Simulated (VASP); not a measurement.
**PbO2 (Plattnerite) with PBEsol: from relaxation to properties**

What structure does PbO2 (Plattnerite) take at this level, and what are its properties? The steps: relaxing cell and atoms (PBEsol), second relaxation, single point with fields (PBEsol), bands along the symmetry lines (PBEsol), density of states (PBEsol) and field gradients at the nuclei (PBEsol). Left out of this account: at least 1 further run (relaxation: not told here). The start is a cell from a database of measured crystal structures.

Program: VASP 6.6.1. Level of theory: PBEsol; plane waves and PAW (Pb_d, O). Results are calculated unless marked as measured.

## 1. Starting point

Before any relaxation, the start is as follows. The structure is tetragonal, space group P4_2/mnm (No. 136). Conventional cell: a = 4.958 Å, b = 4.958 Å, c = 3.388 Å, α = 90.00°, β = 90.00°, γ = 90.00°. Nearest to Pb lie 6 O at 2.15 to 2.17 Å. O has 3 Pb at 2.15 to 2.17 Å nearest. Farther neighbours and most contacts between anions are not listed.

## 2. Relaxing cell and atoms (PBEsol)

The start need not lie at this functional's minimum. ISIF = 3 frees volume, shape and positions, and EDIFFG sets the threshold on forces and stress at which the search stops. PBEsol restores the gradient expansion of exchange and is tuned for the cells of solids.

Input file INCAR:

```
SYSTEM = PbO2
PREC = Accurate
ENCUT = 520
EDIFF = 1E-06
NELM = 100
ISMEAR = 0
SIGMA = 0.05
LREAL = .FALSE.
ALGO = Normal
GGA = PS
NBANDS = 32
LORBIT = 11
LWAVE = .FALSE.
LCHARG = .FALSE.
KPAR = 4
IBRION = 2
NSW = 60
ISIF = 3
EDIFFG = -0.01
```

Input file POSCAR:

```
PbO2
1.0
    4.9577000000      0.0000000000      0.0000000000
    0.0000000000      4.9577000000      0.0000000000
    0.0000000000      0.0000000000      3.3879000000
Pb O
2 4
Direct
    0.0000000000      0.0000000000      0.0000000000
    0.5000000000      0.5000000000      0.5000000000
    0.3072000000      0.3072000000      0.0000000000
    0.1928000000      0.8072000000      0.5000000000
    0.6928000000      0.6928000000      0.0000000000
    0.8072000000      0.1928000000      0.5000000000
```

Input file KPOINTS:

```
Automatic mesh
0
Gamma
4 4 6
0 0 0
```

The projector-augmented-wave data sets are Pb_d and O (PBE family, release 64).

Started as:

```bash
mpirun -np 4 vasp_std
```

What it wrote:

```text
[banner, memory and clock lines left out]
running    4 mpi-ranks, on    1 nodes
 distrk:  each k-point on    1 cores,    4 groups
 distr:  one band on    1 cores,    1 groups

 POSCAR found type information on POSCAR PbO
 POSCAR found :  2 types and       6 ions
|                                                                             |
|               ----> ADVICE to this user running VASP <----                  |
|                                                                             |
|     You enforced a specific xc type in the INCAR file but a different       |
|     [... a line on the potential file left out ...]
|     I HOPE YOU KNOW WHAT YOU ARE DOING!                                     |
|                                                                             |

 LDA part: xc-table for (Slater+PW92), standard interpolation
 POSCAR, INCAR and KPOINTS ok, starting setup
 FFT: planning ... GRIDC
 FFT: planning ... GRID_SOFT
 FFT: planning ... GRID
 WAVECAR not read
 entering main loop
       N       E                     dE             d eps       ncg     rms          rms(c)
DAV:   1     0.687053040689E+03    0.68705E+03   -0.26229E+04  1536   0.200E+03
DAV:   2     0.518726949081E+02   -0.63518E+03   -0.60638E+03  1704   0.543E+02
DAV:   3    -0.353125024984E+02   -0.87185E+02   -0.85197E+02  1976   0.220E+02
DAV:   4    -0.389630372497E+02   -0.36505E+01   -0.36367E+01  1848   0.493E+01
DAV:   5    -0.391220606981E+02   -0.15902E+00   -0.15899E+00  2080   0.962E+00    0.130E+01
DAV:   6    -0.340964996599E+02    0.50256E+01   -0.19940E+01  2384   0.532E+01    0.433E+00
DAV:   7    -0.340967915592E+02   -0.29190E-03   -0.15463E+00  1688   0.923E+00    0.267E+00
DAV:   8    -0.340677801976E+02    0.29011E-01   -0.42917E-01  2440   0.632E+00    0.114E+00
DAV:   9    -0.340409614911E+02    0.26819E-01   -0.10225E-01  2480   0.410E+00    0.117E-01
DAV:  10    -0.340422044489E+02   -0.12430E-02   -0.93634E-03  1792   0.552E-01    0.948E-02
DAV:  11    -0.340421726668E+02    0.31782E-04   -0.23876E-04  2392   0.136E-01    0.388E-02
DAV:  12    -0.340421621393E+02    0.10527E-04   -0.26952E-05  2344   0.414E-02    0.178E-02
DAV:  13    -0.340421567261E+02    0.54133E-05   -0.22519E-05  2032   0.567E-02    0.344E-03
DAV:  14    -0.340421571954E+02   -0.46939E-06   -0.25195E-06  1488   0.146E-02
   1 F= -.34042157E+02 E0= -.34042144E+02  d E =-.340422E+02
 curvature:   0.00 expect dE= 0.000E+00 dE for cont linesearch  0.000E+00
 trial: gam= 0.00000 g(F)=  0.543E-04 g(S)=  0.843E-01 ort = 0.000E+00 (trialstep = 0.100E+01)
 search vector abs. value=  0.844E-01
 bond charge predicted
       N       E                     dE             d eps       ncg     rms          rms(c)
DAV:   1    -0.348354154668E+02   -0.79326E+00   -0.27312E+01  1952   0.828E+01    0.559E+00
DAV:   2    -0.341615720939E+02    0.67384E+00   -0.19766E+00  1952   0.178E+01    0.176E+00
DAV:   3    -0.340494961121E+02    0.11208E+00   -0.28431E-01  2032   0.125E+01    0.430E-01
DAV:   4    -0.340445093936E+02    0.49867E-02   -0.49268E-02  2424   0.343E+00    0.125E-01
DAV:   5    -0.340446865020E+02   -0.17711E-03   -0.58875E-03  1952   0.738E-01    0.573E-02
DAV:   6    -0.340445688756E+02    0.11763E-03   -0.48921E-04  2112   0.516E-01    0.171E-02
DAV:   7    -0.340445564057E+02    0.12470E-04   -0.11042E-04  1984   0.826E-02    0.368E-03
DAV:   8    -0.340445568877E+02   -0.48204E-06   -0.27116E-06  1696   0.124E-02
   2 F= -.34044557E+02 E0= -.34044534E+02  d E =-.239969E-02
[...]
3 F= -.34063163E+02 E0= -.34063146E+02  d E =-.210061E-01
[...]
4 F= -.34063495E+02 E0= -.34063478E+02  d E =-.332065E-03
 trial-energy change:   -0.000332  1 .order   -0.000335   -0.000484   -0.000185
 step:   1.4594(harm=  1.4594)  dis= 0.00242  next Energy=   -34.063555 (dE=-0.392E-03)
 bond charge predicted
       N       E                     dE             d eps       ncg     rms          rms(c)
DAV:   1    -0.340635297792E+02   -0.34236E-04   -0.44054E-02  1600   0.148E+00    0.635E-02
DAV:   2    -0.340635831203E+02   -0.53341E-04   -0.15951E-03  1912   0.311E-01    0.300E-02
DAV:   3    -0.340635533608E+02    0.29759E-04   -0.67904E-05  2288   0.114E-01    0.118E-02
DAV:   4    -0.340635488697E+02    0.44912E-05   -0.17393E-05  2440   0.516E-02    0.322E-03
DAV:   5    -0.340635487094E+02    0.16025E-06   -0.25811E-06  1408   0.148E-02
   5 F= -.34063549E+02 E0= -.34063531E+02  d E =-.385368E-03
 curvature:  -0.74 expect dE=-0.729E-05 dE for cont linesearch -0.649E-07
 trial: gam= 0.02985 g(F)=  0.202E-05 g(S)=  0.790E-05 ort =-0.691E-05 (trialstep = 0.101E+01)
 search vector abs. value=  0.998E-05
 reached required accuracy - stopping structural energy minimisation
```

Run time: 30 s. Hardware: 4 MPI ranks of Intel Xeon 6975P-C (Granite Rapids), shared host; peak memory 0.93 GiB.

The logs omit lines about the potential files and the build; timing stands in the text.

OUTCAR, selected parts (step 2):

```text
ion  position               nearest neighbor table
   1  0.000  0.000  0.000-   3 2.15   5 2.15   4 2.17   6 2.17   4 2.17   6 2.17   2 3.89   2 3.89
                             2 3.89   2 3.89   2 3.89   2 3.89   2 3.89   2 3.89
   2  0.500  0.500  0.500-   4 2.15   6 2.15   5 2.17   3 2.17   3 2.17   5 2.17   1 3.89   1 3.89
                             1 3.89   1 3.89   1 3.89   1 3.89   1 3.89   1 3.89
   3  0.307  0.307  0.000-   1 2.15   2 2.17   2 2.17
   4  0.193  0.807  0.500-   2 2.15   1 2.17   1 2.17
   5  0.693  0.693  0.000-   1 2.15   2 2.17   2 2.17
   6  0.807  0.193  0.500-   2 2.15   1 2.17   1 2.17

  LATTYP: Found a simple tetragonal cell.
 ALAT       =     4.9577000000
 C/A-ratio  =     0.6833612361

 Subroutine GETGRP returns: Found 16 space group operations
 (whereof  8 operations were pure point group operations)

The static configuration has the point symmetry D_2h.
 The point group associated with its full space group is D_4h.

 Found     24 irreducible k-points:

   k-points           NKPTS =     24   k-points in BZ     NKDIM =     24   number of bands    NBANDS=     32

   dimension x,y,z NGX =    40 NGY =   40 NGZ =   28
   dimension x,y,z NGXF=    80 NGYF=   80 NGZF=   56

   ENCUT  =  520.0 eV  38.22 Ry    6.18 a.u.   9.22  9.22  6.30*2*pi/ulx,y,z

   NELECT =      52.0000    total number of electrons

 k-points in reciprocal lattice and weights: Automatic mesh
   0.00000000  0.00000000  0.00000000       0.010
   0.25000000  0.00000000  0.00000000       0.042
   0.50000000  0.00000000  0.00000000       0.021
   0.25000000  0.25000000  0.00000000       0.042
   0.50000000  0.25000000  0.00000000       0.042
   0.50000000  0.50000000  0.00000000       0.010
   0.00000000  0.00000000  0.16666667       0.021
   0.25000000  0.00000000  0.16666667       0.083
   0.50000000  0.00000000  0.16666667       0.042
[...]
0.50000000  0.25000000  0.50000000       0.042
   0.50000000  0.50000000  0.50000000       0.010

 average (electrostatic) potential at core
       1 -91.2014       2 -91.2014       3 -69.6907       4 -69.6907       5 -69.6907
       6 -69.6907

 E-fermi :   4.0512

 k-point     1 :       0.0000    0.0000    0.0000
  band No.  band energies     occupation
    ...
     22       3.3393      2.00000
     23       3.4105      2.00000
     24       3.4105      2.00000
     25       3.4465      2.00000
     26       3.4465      2.00000
     27       4.1357      0.01687
     28       8.1658      0.00000
     29       9.7473      0.00000
     30       9.7473      0.00000
     31      13.5070      0.00000
    ...

 k-point     2 :       0.2500    0.0000    0.0000
  band No.  band energies     occupation
    ...
     22       3.1363      2.00000
     23       3.3814      2.00000
     24       3.3963      2.00000
     25       3.5125      2.00000
     26       3.9105      1.99993
     27       4.5851      0.00000
     28       7.6950      0.00000
     29       9.9857      0.00000
     30      10.0612      0.00000
     31      13.5277      0.00000
    ...

 k-point     3 :       0.5000    0.0000    0.0000
  band No.  band energies     occupation
    ...
     22       2.7022      2.00000
     23       3.3722      2.00000
     24       3.3722      2.00000
     25       3.6623      2.00000
     26       3.6623      2.00000
     27       6.3774      0.00000
     28       6.3774      0.00000
     29      10.3548      0.00000
     30      10.3548      0.00000
     31      13.6732      0.00000
    ...

  Total        0.0129072      0.0129072     -0.0254717     -0.0000000      0.0000000      0.0000000
  in kB        0.2425874      0.2425874     -0.4787359     -0.0000000      0.0000000      0.0000000
  external PRESSURE =       0.0021463 kB  Pullay stress =       0.0000000 kB

  energy-cutoff  :      520.00
  volume of cell :       85.25
      direct lattice vectors                 reciprocal lattice vectors
     4.994782544 -0.000000000  0.000000000     0.200208916  0.000000000  0.000000000
    -0.000000000  4.994782544  0.000000000     0.000000000  0.200208916  0.000000000
     0.000000000  0.000000000  3.416962031     0.000000000  0.000000000  0.292657627

 POSITION                                       TOTAL-FORCE (eV/Angst)
 -----------------------------------------------------------------------------------
      0.00000      0.00000      0.00000        -0.000000      0.000000      0.000000
      2.49739      2.49739      1.70848        -0.000000      0.000000      0.000000
      1.53653      1.53653      0.00000        -0.002286     -0.002286      0.000000
      0.96087      4.03392      1.70848         0.002286     -0.002286      0.000000
      3.45826      3.45826      0.00000         0.002286      0.002286      0.000000
      4.03392      0.96087      1.70848        -0.002286      0.002286      0.000000
 -----------------------------------------------------------------------------------
    total drift:                                0.000000      0.000000      0.000000

  FREE ENERGIE OF THE ION-ELECTRON SYSTEM (eV)
  ---------------------------------------------------
  free  energy   TOTEN  =       -34.0635487094 eV

  energy  without entropy=      -34.0635133375  energy(sigma->0) =      -34.06353102

 reached required accuracy - stopping structural energy minimisation

 total charge
# of ion       s       p       d       tot
------------------------------------------
    1        1.036   0.783  10.030  11.849
    2        1.036   0.783  10.030  11.849
    3        1.576   3.369   0.000   4.944
    4        1.576   3.369   0.000   4.944
    5        1.576   3.369   0.000   4.944
    6        1.576   3.369   0.000   4.944
--------------------------------------------------
tot          8.375  15.041  20.059  43.475

[... 3 further parts left out ...]
```

CONTCAR:

```
PbO2
   1.00000000000000
     4.9947825438537876   -0.0000000000000000    0.0000000000000000
    -0.0000000000000000    4.9947825438537876    0.0000000000000000
     0.0000000000000000    0.0000000000000000    3.4169620312329898
  Pb              O
     2     4
Direct
     0.0000000000000000    0.0000000000000000    0.0000000000000000
     0.5000000000000000    0.5000000000000000    0.5000000000000000
     0.3076262523593548    0.3076262523593548    0.0000000000000000
     0.1923737476406452    0.8076262523593547    0.5000000000000000
     0.6923737476406453    0.6923737476406453    0.0000000000000000
     0.8076262523593547    0.1923737476406452    0.5000000000000000
```

The gap is read on the k-mesh alone, so it is an upper bound where the band edges lie off the mesh, and a coarse mesh can show a gap where there is none. The PAW data sets were made with PBE, which is usual practice but a small mismatch for other functionals. The run keeps the 16 symmetry operations of its start, so it cannot find a distortion of lower symmetry.

Relaxation path:

| step | energy less that of the first step (eV) | largest force (eV/Å) | pressure (GPa) | volume (Å³) |
| --- | --- | --- | --- | --- |
| 1 | 0.0000 | 0.0168 | 3.56 | 83.27 |
| 2 | -0.0024 | 0.1030 | -3.02 | 87.04 |
| 3 | -0.0210 | 0.0488 | 0.02 | 85.17 |
| 4 | -0.0213 | 0.0169 | 0.00 | 85.22 |
| 5 | -0.0214 | 0.0032 | 0.00 | 85.25 |

| conventional cell, symmetrised | before | after | change |
| --- | --- | --- | --- |
| a (Å) | 4.958 | 4.995 | +0.7 % |
| b (Å) | 4.958 | 4.995 | +0.7 % |
| c (Å) | 3.388 | 3.417 | +0.9 % |
| volume (Å³/atom) | 13.88 | 14.21 | +2.4 % |

The relaxed structure:

```cif
data_structure
_symmetry_space_group_name_H-M 'P 1'
_symmetry_Int_Tables_number 1
_cell_length_a 4.9948
_cell_length_b 4.9948
_cell_length_c 3.4170
_cell_angle_alpha 90.000
_cell_angle_beta 90.000
_cell_angle_gamma 90.000
_cell_volume 85.25
loop_
_atom_site_label
_atom_site_type_symbol
_atom_site_fract_x
_atom_site_fract_y
_atom_site_fract_z
_atom_site_occupancy
Pb1 Pb 0.00000 0.00000 0.00000 1
Pb2 Pb 0.50000 0.50000 0.50000 1
O3 O 0.30763 0.30763 0.00000 1
O4 O 0.19237 0.80763 0.50000 1
O5 O 0.69237 0.69237 0.00000 1
O6 O 0.80763 0.19237 0.50000 1
```

A gap read on the k-mesh alone can miss the band edges.

Numbers from this step:

| Quantity | Value |
| --- | --- |
| electrons | 52 |
| bands | 32 |
| irreducible k-points | 24 |
| symmetry operations | 16 |
| free energy (TOTEN) | -34.06 eV |
| Fermi energy | 4.051 eV |
| pressure | 2.15e-4 GPa |
| metallic, judged on the points sampled | no |
| valence top at k | 0, 0, 0.1667 |
| conduction bottom at k | 0, 0, 0 |
| least direct gap at k | 0.25, 0, 0 |
| SCF cycles over all ionic steps | 40 |
| gap on the k-mesh | 0.1778 eV |
| least direct gap on the k-mesh | 0.6746 eV |

It ends with a largest force of 0.003 eV/Å and a pressure of 0.00 GPa. The volume lies +2.4 % from that of the database's start.

[end of part 1 of 4]

[Lines on the potential files, build, host, timing and source positions are cut from VASP's logs without a mark.]

[Logs are printed without paths, hosts, clocks, repeated set-up lines and the standing remarks that a program may print on its own settings, such as how far it seeks lower states.]

[Hosts, paths, dates, database ids (printed as entryN), source tags and the programs' standing remarks are cut or masked in the printed files.]

[A measured line is paired with the nearest computed mode of its activity, which favours agreement.]

[In band tables of VASP the shares of atoms and orbitals are scaled to a sum of 1 inside the atoms' spheres.]
